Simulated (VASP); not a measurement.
VASP runs on Ni3Sn (space group Pmmn) share one base input (PBEsol GGA, plane waves, VASP's PBE PAW potentials (set 64)) and change the settings named in each case.

### KPOINTS
```
Automatic mesh
0
Gamma
4 3 4
0 0 0
```

INCAR:
```
NELM = 100
ENCUT = 300   # plane-wave cut-off (eV)
ISMEAR = 0
PREC = Accurate
LMAXMIX = 4
LASPH = .TRUE.
EDIFF = 1E-6   # SCF stop (eV)
ISIF = 2   # forces and stress, cell fixed
GGA = PS   # PBEsol
LREAL = .FALSE.   # projection in real space or not
LWAVE = .FALSE.
ALGO = Normal
LCHARG = .FALSE.
SIGMA = 0.272
SYSTEM = Ni3Sn
```

POSCAR:
```
Ni3Sn
1
    4.1909020000     0.0000000000     0.0000000000
    0.0000000000     5.2359940000     0.0000000000
    0.0000000000     0.0000000000     4.4613910000
Ni Sn
6 2
Direct
  0.5000000000   0.7481500000   0.8310500000
  0.5000000000   0.2518500000   0.8310500000
  0.0000000000   0.7518500000   0.1689500000
  0.0000000000   0.2481500000   0.1689500000
  0.0000000000   0.5000000000   0.6957000000
  0.5000000000   0.0000000000   0.3043000000
  0.5000000000   0.5000000000   0.3296900000
  0.0000000000   0.0000000000   0.6703100000
```

POTCAR, in this order: Ni Sn_d (PBE.64 set). Program: vasp_std.

```
change                                                                                                                                                                                      E(σ→0) (eV/atom)  pressure (GPa)  −TS (eV)
------------------------------------------------------------------------------------------------------------------------------------------------------------------------------------------  ----------------  --------------  --------
base run                                                                                                                                                                                             -5.8944            2.76   -0.1792
GGA removed, POTCAR Ni Sn_d (LDA.64 set)                                                                                                                                                             -6.3026           -3.37   -0.1755
GGA_COMPAT = .FALSE., LNONCOLLINEAR = .TRUE., LSORBIT = .TRUE., MAGMOM = 0.0 0.0 0.0 0.0 0.0 0.0 0.0 0.0 0.0 0.0 0.0 0.0 0.0 0.0 0.0 0.0 0.0 0.0 0.0 0.0 0.0 0.0 0.0 0.0, program vasp_ncl           -5.9136             ___       ___
KPOINTS 5×4×4 Γ-centred mesh                                                                                                                                                                         -5.8894            2.97   -0.2123
```

### Question
Complete the blanks.

### Answer

- GGA_COMPAT = .FALSE., LNONCOLLINEAR = .TRUE., LSORBIT = .TRUE., MAGMOM = 0.0 0.0 0.0 0.0 0.0 0.0 0.0 0.0 0.0 0.0 0.0 0.0 0.0 0.0 0.0 0.0 0.0 0.0 0.0 0.0 0.0 0.0 0.0 0.0, program vasp_ncl, pressure (GPa): 2.78
- GGA_COMPAT = .FALSE., LNONCOLLINEAR = .TRUE., LSORBIT = .TRUE., MAGMOM = 0.0 0.0 0.0 0.0 0.0 0.0 0.0 0.0 0.0 0.0 0.0 0.0 0.0 0.0 0.0 0.0 0.0 0.0 0.0 0.0 0.0 0.0 0.0 0.0, program vasp_ncl, −TS (eV): -0.1802

Energies of different potentials or functionals have different zeros.  Unless said otherwise, spin-orbit coupling is left out, though it shifts the bands of the heavy elements here. At 300 eV the pressure can carry a Pulay error. The 4×3×4 mesh is not converged: going to 5×4×4 moves the pressure and −TS by far more than spin-orbit coupling does. The runs without spin-orbit coupling are not spin-polarised and the one with it starts from zero moments, so magnetic order was not tested.

Left out are runs that ran out of time, are held back, or changed the cell or the kind of run, fixed moments of cells without a moment, rows past the twelfth, gaps on odd meshes, pressures of charged cells and columns that move by less than the noise.

The structure comes from a computed database's Ni3Sn entry; how it stands against other phases isn't given here. The cell was not relaxed at this level, its lattice was scaled by up to 2.5 %.
